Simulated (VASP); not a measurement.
# W: interstitial H from one void to a neighbouring one

Aim: the barrier for one hop in W: interstitial H from one void to a neighbouring one.

Calculated with VASP 6.6.1; PBEsol; plane waves and PAW (W), in the first sound run; inputs show where later runs differ.

## (1) The host crystal

Symmetry: Im-3m, No. 229, cubic system. The conventional cell has a = 3.160 Å, b = 3.160 Å, c = 3.160 Å, α = 90.00°, β = 90.00°, γ = 90.00°. Nearest to W lie 8 W at 2.74 Å.

## (2) Relax the host

First cell and atoms are relaxed at a raised cutoff, so that later runs start from this functional's own cell.

Contents of INCAR:

```
SYSTEM = W
PREC = Accurate
ENCUT = 350
EDIFF = 1E-06
NELM = 120
ISMEAR = 1
SIGMA = 0.15
LREAL = .FALSE.
ALGO = Normal
GGA = PS
NBANDS = 9
LASPH = .TRUE.
LORBIT = 11
LWAVE = .FALSE.
LCHARG = .FALSE.
KPAR = 6
IBRION = 2
NSW = 40
ISIF = 3
EDIFFG = -0.02
POTIM = 0.4
```

Contents of POSCAR:

```
W
1.0
   -1.5800000000      1.5800000000      1.5800000000
    1.5800000000     -1.5800000000      1.5800000000
    1.5800000000      1.5800000000     -1.5800000000
W
1
Direct
    0.0000000000      0.0000000000      0.0000000000
```

Contents of KPOINTS:

```
Automatic mesh
0
Gamma
15 15 15
0 0 0
```

The projector-augmented-wave data sets are W (PBE family, release 64).

Launch:

```console
$ mpirun -np 6 vasp_std
```

The log of the run:

```text
[banner, memory and clock lines left out]
running    6 mpi-ranks, on    1 nodes
 distrk:  each k-point on    1 cores,    6 groups
 distr:  one band on    1 cores,    1 groups

 POSCAR found type information on POSCAR W
 POSCAR found :  1 types and       1 ions
|                                                                             |
|           W    W    AA    RRRRR   N    N  II  N    N   GGGG   !!!           |
|           W    W   A  A   R    R  NN   N  II  NN   N  G    G  !!!           |
|           W    W  A    A  R    R  N N  N  II  N N  N  G       !!!           |
|           W WW W  AAAAAA  RRRRR   N  N N  II  N  N N  G  GGG   !            |
|           WW  WW  A    A  R   R   N   NN  II  N   NN  G    G                |
|           W    W  A    A  R    R  N    N  II  N    N   GGGG   !!!           |
|                                                                             |
|     For optimal performance we recommend to set                             |
|       NCORE = 2 up to number-of-cores-per-socket                            |
|     NCORE specifies how many cores store one orbital (NPAR=cpu/NCORE).      |
|     This setting can greatly improve the performance of VASP for DFT.       |
|     The default, NCORE=1 might be grossly inefficient on modern             |
|     multi-core architectures or massively parallel machines. Do your        |
|     Unfortunately you need to use the default for GW and RPA                |
|     calculations (for HF NCORE is supported but not extensively tested      |
|     yet).                                                                   |
|                                                                             |

|                                                                             |
|               ----> ADVICE to this user running VASP <----                  |
|                                                                             |
|     You enforced a specific xc type in the INCAR file but a different       |
|     [... a line on the potential file left out ...]
|     I HOPE YOU KNOW WHAT YOU ARE DOING!                                     |
|                                                                             |

 LDA part: xc-table for (Slater+PW92), standard interpolation
 POSCAR, INCAR and KPOINTS ok, starting setup
 FFT: planning ... GRIDC
 FFT: planning ... GRID_SOFT
 FFT: planning ... GRID
 WAVECAR not read
 entering main loop
       N       E                     dE             d eps       ncg     rms          rms(c)
DAV:   1     0.676965623223E+00    0.67697E+00   -0.23790E+03  2208   0.403E+02
DAV:   2    -0.143672460148E+02   -0.15044E+02   -0.14414E+02  2559   0.109E+02
DAV:   3    -0.146078304464E+02   -0.24058E+00   -0.24021E+00  2511   0.109E+01
DAV:   4    -0.146084250195E+02   -0.59457E-03   -0.59455E-03  2450   0.592E-01
DAV:   5    -0.146084263986E+02   -0.13792E-05   -0.13785E-05  2519   0.262E-02    0.217E+01
DAV:   6    -0.140847015542E+02    0.52372E+00   -0.39516E-01  2350   0.396E+00    0.107E+01
DAV:   7    -0.138819873037E+02    0.20271E+00   -0.45951E-01  2441   0.414E+00    0.290E-01
DAV:   8    -0.138798702500E+02    0.21171E-02   -0.23551E-03  2335   0.353E-01    0.115E-01
DAV:   9    -0.138796855764E+02    0.18467E-03   -0.16129E-04  2632   0.598E-02    0.139E-02
DAV:  10    -0.138796859758E+02   -0.39935E-06   -0.98252E-06  2445   0.216E-02
   1 F= -.13879686E+02 E0= -.13880062E+02  d E =-.138797E+02
 curvature:   0.00 expect dE= 0.000E+00 dE for cont linesearch  0.000E+00
 trial: gam= 0.00000 g(F)=  0.187E-64 g(S)=  0.301E-01 ort = 0.000E+00 (trialstep = 0.100E+01)
 search vector abs. value=  0.301E-01
 bond charge predicted
       N       E                     dE             d eps       ncg     rms          rms(c)
DAV:   1    -0.138721383354E+02    0.75472E-02   -0.11965E+00  2175   0.797E+00    0.334E+00
DAV:   2    -0.138560927393E+02    0.16046E-01   -0.14153E-02  2460   0.857E-01    0.148E+00
DAV:   3    -0.138509286005E+02    0.51641E-02   -0.12100E-02  2804   0.698E-01    0.363E-02
DAV:   4    -0.138509789914E+02   -0.50391E-04   -0.84231E-05  2413   0.602E-02    0.253E-02
DAV:   5    -0.138510174318E+02   -0.38440E-04   -0.70088E-05  2507   0.405E-02    0.501E-03
DAV:   6    -0.138510174238E+02    0.79990E-08   -0.59954E-07  2036   0.605E-03
   2 F= -.13851017E+02 E0= -.13851112E+02  d E =0.286686E-01
 trial-energy change:    0.028669  1 .order    0.029530   -0.030085    0.089145
 step:   0.2607(harm=  0.2523)  dis= 0.00000  next Energy=   -13.883623 (dE=-0.394E-02)
 bond charge predicted
       N       E                     dE             d eps       ncg     rms          rms(c)
DAV:   1    -0.138950713515E+02   -0.44054E-01   -0.63414E-01  2174   0.563E+00    0.248E+00
DAV:   2    -0.138863512385E+02    0.87201E-02   -0.85702E-03  2445   0.686E-01    0.110E+00
DAV:   3    -0.138836795816E+02    0.26717E-02   -0.64332E-03  2784   0.496E-01    0.238E-02
DAV:   4    -0.138836918013E+02   -0.12220E-04   -0.41698E-05  2387   0.427E-02    0.122E-02
DAV:   5    -0.138837067198E+02   -0.14919E-04   -0.45448E-05  2440   0.311E-02    0.378E-03
DAV:   6    -0.138837069090E+02   -0.18922E-06   -0.29135E-07  1637   0.438E-03
   3 F= -.13883707E+02 E0= -.13884021E+02  d E =-.402093E-02
 curvature:  -0.13 expect dE=-0.909E-06 dE for cont linesearch -0.909E-06
 trial: gam=-0.01524 g(F)=  0.123E-63 g(S)=  0.721E-05 ort = 0.466E-03 (trialstep = 0.852E+00)
 search vector abs. value=  0.183E-08
 reached required accuracy - stopping structural energy minimisation
```

Run time: 3.4 s. Hardware: 6 MPI ranks of Intel Xeon 6975P-C (Granite Rapids), shared host; peak memory 0.73 GiB; 17 s of CPU time.

Lines that name or quote the potential files are left out of all logs, and their timing lines are given in words.

OUTCAR, selected parts (step 2):

```text
ion  position               nearest neighbor table
   1  0.000  0.000  0.000-

  LATTYP: Found a body centered cubic cell.
 ALAT       =     3.1600000000

 Subroutine GETGRP returns: Found 48 space group operations
 (whereof 48 operations were pure point group operations)

The static configuration has the point symmetry O_h .

 Found    120 irreducible k-points:

   k-points           NKPTS =    120   k-points in BZ     NKDIM =    120   number of bands    NBANDS=      9

   dimension x,y,z NGX =    18 NGY =   18 NGZ =   18
   dimension x,y,z NGXF=    36 NGYF=   36 NGZF=   36

   ENCUT  =  350.0 eV  25.72 Ry    5.07 a.u.   4.17  4.17  4.17*2*pi/ulx,y,z

   NELECT =       6.0000    total number of electrons

 k-points in reciprocal lattice and weights: Automatic mesh
   0.00000000  0.00000000  0.00000000       0.000
   0.06666667  0.00000000  0.00000000       0.004
   0.13333333  0.00000000  0.00000000       0.004
   0.20000000  0.00000000  0.00000000       0.004
   0.26666667  0.00000000  0.00000000       0.004
   0.33333333  0.00000000  0.00000000       0.004
   0.40000000  0.00000000  0.00000000       0.004
   0.46666667  0.00000000  0.00000000       0.004
   0.06666667  0.06666667  0.00000000       0.007
[...]
-0.46666667 -0.46666667  0.40000000       0.002
  -0.46666667  0.46666667  0.46666667       0.002

 average (electrostatic) potential at core
       1 -37.4596

 E-fermi :   7.8560

 k-point     1 :       0.0000    0.0000    0.0000
  band No.  band energies     occupation
      1      -1.8731      2.00000
      2       6.5897      2.00000
      3       6.5897      2.00000
      4       6.5897      2.00000
      5      10.1332     -0.00000
      6      10.1332     -0.00000
      7      23.2180      0.00000
      8      23.2180      0.00000
      9      23.2180      0.00000

 k-point     2 :       0.0667    0.0000    0.0000
  band No.  band energies     occupation
      1      -1.6585      2.00000
      2       6.4567      2.00000
      3       6.5600      2.00000
      4       6.8045      2.00000
      5       9.9258     -0.00000
      6      10.1368     -0.00000
      7      23.4034      0.00000
      8      23.5927      0.00000
      9      23.7513      0.00000

 k-point     3 :       0.1333    0.0000    0.0000
  band No.  band energies     occupation
      1      -1.0476      2.00000
      2       6.1013      2.00000
      3       6.4187      2.00000
      4       7.4398      2.00062
      5       9.5472     -0.00000
      6      10.1618     -0.00000
      7      23.8120      0.00000
      8      24.6692      0.00000
      9      24.9913      0.00000

  Total       -0.0078909     -0.0078909     -0.0078909     -0.0000000      0.0000000     -0.0000000
  in kB       -0.8137748     -0.8137748     -0.8137748     -0.0000000      0.0000000     -0.0000000
  external PRESSURE =      -0.8137748 kB  Pullay stress =       0.0000000 kB

  energy-cutoff  :      350.00
  volume of cell :       15.54
      direct lattice vectors                 reciprocal lattice vectors
    -1.571896950  1.571896950  1.571896950     0.000000000  0.318087009  0.318087009
     1.571896950 -1.571896950  1.571896950     0.318087009  0.000000000  0.318087009
     1.571896950  1.571896950 -1.571896950     0.318087009  0.318087009  0.000000000

 POSITION                                       TOTAL-FORCE (eV/Angst)
 -----------------------------------------------------------------------------------
     -0.00000      0.00000      0.00000        -0.000000      0.000000      0.000000
 -----------------------------------------------------------------------------------
    total drift:                                0.000000      0.000000      0.000000

  FREE ENERGIE OF THE ION-ELECTRON SYSTEM (eV)
  ---------------------------------------------------
  free  energy   TOTEN  =       -13.8837069090 eV

  energy  without entropy=      -13.8846487268  energy(sigma->0) =      -13.88402085

 reached required accuracy - stopping structural energy minimisation

 total charge
# of ion       s       p       d       tot
------------------------------------------
    1        0.682   0.745   4.228   5.655

[... 3 further parts left out ...]
```

CONTCAR:

```
W
   1.00000000000000
    -1.5718969499976119    1.5718969499976119    1.5718969499976119
     1.5718969499976119   -1.5718969499976119    1.5718969499976119
     1.5718969499976119    1.5718969499976119   -1.5718969499976119
  W
     1
Direct
     0.0000000000000000    0.0000000000000000    0.0000000000000000
```

The PAW data sets were made with PBE, which is usual practice but a small mismatch for other functionals. The data set W keeps the semicore shell frozen, which is cheaper and a little less accurate. The run keeps the 48 symmetry operations of its start, so it cannot find a distortion of lower symmetry.

The steps of the relaxation:

```tsv
step	energy less that of the first step (eV)	largest force (eV/Å)	pressure (GPa)	volume (Å³)
1	0.0000	0.0000	-5.18	15.78
2	0.0287	0.0000	16.28	14.86
3	-0.0040	0.0000	-0.08	15.54
```

```tsv
conventional cell, symmetrised	before	after	change
a (Å)	3.160	3.144	-0.5 %
b (Å)	3.160	3.144	-0.5 %
c (Å)	3.160	3.144	-0.5 %
volume (Å³/atom)	15.78	15.54	-1.5 %
```

Final coordinates:

```cif
data_structure
_symmetry_space_group_name_H-M 'P 1'
_symmetry_Int_Tables_number 1
_cell_length_a 2.7226
_cell_length_b 2.7226
_cell_length_c 2.7226
_cell_angle_alpha 109.471
_cell_angle_beta 109.471
_cell_angle_gamma 109.471
_cell_volume 15.54
loop_
_atom_site_label
_atom_site_type_symbol
_atom_site_fract_x
_atom_site_fract_y
_atom_site_fract_z
_atom_site_occupancy
W1 W 0.00000 0.00000 0.00000 1
```

This step gave:

| Property | Result |
| --- | --- |
| electronic cycles | 22 |
| electrons | 6 |
| free energy (TOTEN) | -13.88 eV |
| energy at zero smearing | -13.88 eV |
| Fermi energy | 7.856 eV |
| metallic | yes |

The run ended after 3 ionic steps, 0.004 eV below its first step, once forces and stress met EDIFFG = -0.02.

[end of part 1 of 5]

[Lines on the potential files, build, host, timing and source positions are cut from VASP's logs without a mark.]

[Logs are printed without paths, hosts, clocks, repeated set-up lines and the standing remarks that a program may print on its own settings, such as how far it seeks lower states.]

[Hosts, paths, dates, database ids (printed as entryN), source tags and the programs' standing remarks are cut or masked in the printed files.]

[Runs that stopped without an error message from VASP are left out.]
